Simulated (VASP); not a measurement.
All values below come from PBE GGA, VASP's PBE PAW potentials (set 64) (plane waves; VASP).

VASP ran on this input.

### POSCAR
```
FeAl
5.93640
  0.5000000000   0.0000000000   0.0000000000
  0.0000000000   0.5000000000   0.0000000000
  0.0000000000   0.0000000000   0.5000000000
Al Fe
1 1
Cart
  0.2500000000   0.2500000000   0.2500000000
  0.0000000000   0.0000000000   0.0000000000
```

INCAR:
```
# general
SYSTEM =FeAl
PREC   =Accurate
ENCUT  =400
LREAL  =.False.   # projection in real space or not
LASPH  =.True.
NBANDS =7

# electronic loop
EDIFF  =1E-6
NELM   =100   # most electronic steps
ALGO   =Normal
LMAXMIX=4

# smearing
ISMEAR =1   # Methfessel-Paxton
SIGMA  =0.1   # width (eV)

# functional
GGA    =PE

# ions
ISIF   =2   # forces and stress, cell fixed

# output
LWAVE  =.False.
LCHARG =.False.
```

**KPOINTS**
```
Automatic mesh
0
Gamma
11 11 11
0 0 0
```

POTCAR, in this order: Al Fe (PBE.64 set). Program: vasp_std.

Output of the run:

OSZICAR:
```
       N       E                     dE             d eps       ncg     rms          rms(c)
DAV:   1     0.328686175641E+02    0.32869E+02   -0.42604E+03   791   0.125E+03
DAV:   2    -0.122694273970E+02   -0.45138E+02   -0.44423E+02   798   0.221E+02
DAV:   3    -0.143544621034E+02   -0.20850E+01   -0.19195E+01  1162   0.478E+01
DAV:   4    -0.144274639020E+02   -0.73002E-01   -0.72901E-01   959   0.772E+00
DAV:   5    -0.144283417780E+02   -0.87788E-03   -0.87780E-03  1127   0.701E-01    0.132E+01
DAV:   6    -0.174706254668E+02   -0.30423E+01   -0.10095E+02  1085   0.178E+02    0.212E+01
DAV:   7    -0.125165821996E+02    0.49540E+01   -0.48110E+01  1078   0.110E+02    0.248E+00
DAV:   8    -0.124928877412E+02    0.23694E-01   -0.17770E-01   854   0.643E+00    0.152E+00
DAV:   9    -0.124804934772E+02    0.12394E-01   -0.46162E-02  1078   0.393E+00    0.361E-01
DAV:  10    -0.124801466888E+02    0.34679E-03   -0.80197E-04   840   0.371E-01    0.122E-01
DAV:  11    -0.124801417720E+02    0.49168E-05   -0.27138E-05   868   0.746E-02    0.153E-02
DAV:  12    -0.124801405476E+02    0.12244E-05   -0.42522E-06   805   0.244E-02    0.604E-03
DAV:  13    -0.124801401418E+02    0.40572E-06   -0.10272E-06   392   0.160E-02
   1 F= -.12480140E+02 E0= -.12480111E+02  d E =-.887762E-04
```

**OUTCAR**
```
------------------------ aborting loop because EDIFF is reached ----------------------------------------
  FORCE on cell =-STRESS in cart. coord.  units (eV):
  Direction    XX          YY          ZZ          XY          YZ          ZX
  --------------------------------------------------------------------------------------
  Total       -2.4663870     -2.4663870     -2.4663870     -0.0000000      0.0000000     -0.0000000
  in kB     -151.1096909   -151.1096909   -151.1096909     -0.0000000      0.0000000     -0.0000000
  external PRESSURE =    -151.1096909 kB  Pullay stress =       0.0000000 kB
  volume of cell :       26.15
      direct lattice vectors                 reciprocal lattice vectors
     2.968200000  0.000000000  0.000000000     0.336904521  0.000000000  0.000000000
     0.000000000  2.968200000  0.000000000     0.000000000  0.336904521  0.000000000
     0.000000000  0.000000000  2.968200000     0.000000000  0.000000000  0.336904521
 POSITION                                       TOTAL-FORCE (eV/Angst)
 -----------------------------------------------------------------------------------
      1.48410      1.48410      1.48410         0.000000      0.000000      0.000000
      0.00000      0.00000      0.00000         0.000000      0.000000      0.000000
 -----------------------------------------------------------------------------------
    total drift:                               -0.000000      0.000000     -0.000000
  FREE ENERGIE OF THE ION-ELECTRON SYSTEM (eV)
  ---------------------------------------------------
  free  energy   TOTEN  =       -12.4801401418 eV

  energy  without entropy=      -12.4800513656  energy(sigma->0) =      -12.48011055
```
(Selected blocks of OUTCAR.)

**OUTCAR**
```
 val. band max:        6.9246623972   @ k =   0.0909   0.0909   0.0909

 cond. band min:       6.9298080348   @ k =   0.4545   0.3636   0.3636


 Fermi energy:         6.9261548437

 k-point     1 :       0.0000    0.0000    0.0000
  band No.  band energies     occupation
      1      -2.8165      2.00000
      2       5.0483      2.00000
      3       5.0483      2.00000
      4       7.0686     -0.06170
      5       7.0686     -0.06170
      6       7.0686     -0.06170
      7      12.8752      0.00000

 k-point     2 :       0.0909    0.0000    0.0000
  band No.  band energies     occupation
      1      -2.6721      2.00000
      2       5.0226      2.00000
      3       5.0895      2.00000
      4       6.9829      0.19017
      5       6.9829      0.19009
      6       7.0771     -0.05447
      7      11.7434      0.00000

 k-point     3 :       0.1818    0.0000    0.0000
  band No.  band energies     occupation
      1      -2.2428      2.00000
      2       4.8624      2.00000
      3       5.2025      2.00000
      4       6.7707      2.05037
      5       6.7707      2.05038
      6       7.0999     -0.03392
      7      10.0395      0.00000

 k-point     4 :       0.2727    0.0000    0.0000
  band No.  band energies     occupation
      1      -1.5406      2.00000
      2       4.3239      2.00000
      3       5.3571      2.00000
      4       6.5232      2.00000
      5       6.5232      2.00000
      6       7.1301     -0.01403
      7       8.7802     -0.00000

 k-point     5 :       0.3636    0.0000    0.0000
  band No.  band energies     occupation
      1      -0.5882      2.00000
      2       3.2661      2.00000
      3       5.5064      2.00000
      4       6.3183      2.00000
      5       6.3183      2.00000
      6       7.1581     -0.00499
      7       8.1972     -0.00000

 k-point     6 :       0.4545    0.0000    0.0000
  band No.  band energies     occupation
      1       0.5654      2.00000
...
```

The compound is FeAl in the CsCl type structure. The cell was not relaxed at this level and is stretched well past equilibrium, hence the large negative pressure. The run is one of a series of settings (NBANDS = 7 against the base run), some of them coarse on purpose. The run is not spin-polarised, so no magnetic state was tried. The electron count is odd and the run is not spin-polarised, which forces a metal.
